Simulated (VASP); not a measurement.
VASP runs on Eu (bcc) share one base input (PBE GGA, plane waves, VASP's PBE PAW potentials (set 64)) and change the settings named in each case.

File KPOINTS:
```
K-points
0
gamma
 10 10 10
0 0 0
```

### INCAR
```
# general
SYSTEM =Eu
PREC   =Accurate
ENCUT  =550
LREAL  =F
LASPH  =T

# electronic loop
EDIFF  =1E-7
NELM   =100
ALGO   =Normal
LMAXMIX=6

# smearing
ISMEAR =1
SIGMA  =0.1

# functional
GGA    =PE

# ions
ISIF   =2

# output
LWAVE  =F
LCHARG =F
```

File POSCAR:
```
Eu
1
   -2.2900000000     2.2900000000     2.2900000000
    2.2900000000    -2.2900000000     2.2900000000
    2.2900000000     2.2900000000    -2.2900000000
Eu
1
Direct
  0.0000000000   0.0000000000   0.0000000000
```

POTCAR, in this order: Eu_2 (PBE.64 set). Program: vasp_std.

```csv
change,electronic steps
base run,12
"NBANDS = 5, NEDOS = 601",13
"NBANDS = 6, NEDOS = 601",11
"NBANDS = 8, NEDOS = 601",12
"NBANDS = 12, NEDOS = 601",13
"NBANDS = 20, NEDOS = 601",11
"NBANDS = 36, NEDOS = 601",13
"NBANDS = 68, NEDOS = 601",12
"NBANDS = 132, NEDOS = 601",12
```
 The 4f electrons are frozen in the core of the lanthanide potential, so the 4f levels and their magnetism are missing from this metal.

The compound is Eu in the bcc structure. The cell was not relaxed at this level.
